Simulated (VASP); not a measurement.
Output of a VASP run:

OSZICAR:
```
       N       E                     dE             d eps       ncg     rms          rms(c)
DAV:   1     0.797433136574E+01    0.79743E+01   -0.42195E+03   464   0.938E+02
DAV:   2    -0.166712574876E+02   -0.24646E+02   -0.22789E+02   768   0.128E+02
DAV:   3    -0.170686943928E+02   -0.39744E+00   -0.38665E+00   568   0.175E+01
DAV:   4    -0.170699695595E+02   -0.12752E-02   -0.12752E-02   728   0.106E+00
DAV:   5    -0.170699705122E+02   -0.95279E-06   -0.95319E-06   552   0.188E-02    0.559E+00
DAV:   6    -0.159593297112E+02    0.11106E+01   -0.45544E+00   520   0.121E+01    0.219E+00
DAV:   7    -0.159071683013E+02    0.52161E-01   -0.16201E-01   672   0.309E+00    0.127E+00
DAV:   8    -0.158981888223E+02    0.89795E-02   -0.11301E-02   464   0.141E+00    0.170E-01
DAV:   9    -0.158982161029E+02   -0.27281E-04   -0.64397E-05   776   0.811E-02    0.137E-01
DAV:  10    -0.158982666302E+02   -0.50527E-04   -0.18677E-04   528   0.120E-01    0.187E-02
DAV:  11    -0.158982569607E+02    0.96695E-05   -0.42216E-05   544   0.375E-02    0.458E-03
DAV:  12    -0.158982569916E+02   -0.30963E-07   -0.22648E-06   528   0.132E-02
   1 F= -.15898257E+02 E0= -.15898257E+02  d E =-.158983E+02
       N       E                     dE             d eps       ncg     rms          rms(c)
DAV:   1    -0.159027776654E+02   -0.45207E-02   -0.69874E-02   560   0.247E+00    0.288E-01
DAV:   2    -0.159004516254E+02    0.23260E-02   -0.96021E-03   472   0.614E-01    0.748E-02
DAV:   3    -0.159003689773E+02    0.82648E-04   -0.57588E-04   616   0.186E-01    0.234E-02
DAV:   4    -0.159003505472E+02    0.18430E-04   -0.16726E-05   504   0.336E-02    0.566E-03
DAV:   5    -0.159003486589E+02    0.18884E-05   -0.35765E-06   440   0.115E-02    0.168E-03
DAV:   6    -0.159003487107E+02   -0.51853E-07   -0.94432E-08   232   0.371E-03
   2 F= -.15900349E+02 E0= -.15900349E+02  d E =-.209172E-02
       N       E                     dE             d eps       ncg     rms          rms(c)
DAV:   1    -0.159005686162E+02   -0.21996E-03   -0.26944E-03   560   0.488E-01    0.564E-02
DAV:   2    -0.159004794351E+02    0.89181E-04   -0.36817E-04   472   0.120E-01    0.147E-02
DAV:   3    -0.159004782979E+02    0.11372E-05   -0.22393E-05   616   0.366E-02    0.461E-03
DAV:   4    -0.159004793678E+02   -0.10700E-05   -0.62421E-07   256   0.663E-03    0.106E-03
DAV:   5    -0.159004795878E+02   -0.21995E-06   -0.11154E-07   232   0.249E-03
   3 F= -.15900480E+02 E0= -.15900480E+02  d E =-.222260E-02
```

### OUTCAR
```
------------------------ aborting loop because EDIFF is reached ----------------------------------------
  FORCE on cell =-STRESS in cart. coord.  units (eV):
  Direction    XX          YY          ZZ          XY          YZ          ZX
  --------------------------------------------------------------------------------------
  Total        0.0010757      0.0010757      0.0010757      0.0000000      0.0000000      0.0000000
  in kB        0.0850031      0.0850031      0.0850031      0.0000000      0.0000000      0.0000000
  external PRESSURE =       0.0850031 kB  Pullay stress =       0.0000000 kB
  volume of cell :       20.28
      direct lattice vectors                 reciprocal lattice vectors
     0.000000000  2.164286147  2.164286147    -0.231023056  0.231023056  0.231023056
     2.164286147  0.000000000  2.164286147     0.231023056 -0.231023056  0.231023056
     2.164286147  2.164286147  0.000000000     0.231023056  0.231023056 -0.231023056
  FREE ENERGIE OF THE ION-ELECTRON SYSTEM (eV)
  ---------------------------------------------------
  free  energy   TOTEN  =       -15.9004795878 eV

  energy  without entropy=      -15.9004795878  energy(sigma->0) =      -15.90047959

 reached required accuracy - stopping structural energy minimisation
```
(Selected blocks of OUTCAR.)

**POSCAR**
```
Be2C
1
   -0.0000000000     2.1548231991     2.1548231991
    2.1548231991     0.0000000000     2.1548231991
    2.1548231991     2.1548231991    -0.0000000000
Be C
2 1
Direct
  0.2500000000   0.2500000000   0.2500000000
  0.7500000000   0.7500000000   0.7500000000
  1.0000000000   0.0000000000   0.0000000000
```

### Question
Write an INCAR and KPOINTS that could have produced this output.

### Answer
Several could match; the one computed here: the input of the run itself, rev-vdW-DF2, plane waves, VASP's PBE PAW potentials (set 64).

### INCAR
```
SYSTEM = Be2C
PREC = Accurate
ENCUT = 520
EDIFF = 1E-6
NELM = 100
ALGO = Normal
LREAL = .FALSE.
LASPH = .TRUE.
ISMEAR = 0
SIGMA = 0.05
GGA = MK
PARAM1 = 0.1234568
PARAM2 = 0.7114
ZAB_VDW = -1.8867
LUSE_VDW = .TRUE.
AGGAC = 0.0
LWAVE = .FALSE.
LCHARG = .FALSE.
IBRION = 2
ISIF = 3
NSW = 60
EDIFFG = -0.02
```

KPOINTS:
```
Automatic mesh
0
Gamma
8 8 8
0 0 0
```

POTCAR, in this order: Be C (PBE.64 set). Program: vasp_std.

The compound is Be2C in the antifluorite structure. This run relaxes it. Symmetry was kept, so distortions that lower it aren't found. The start is the result of an earlier pass.
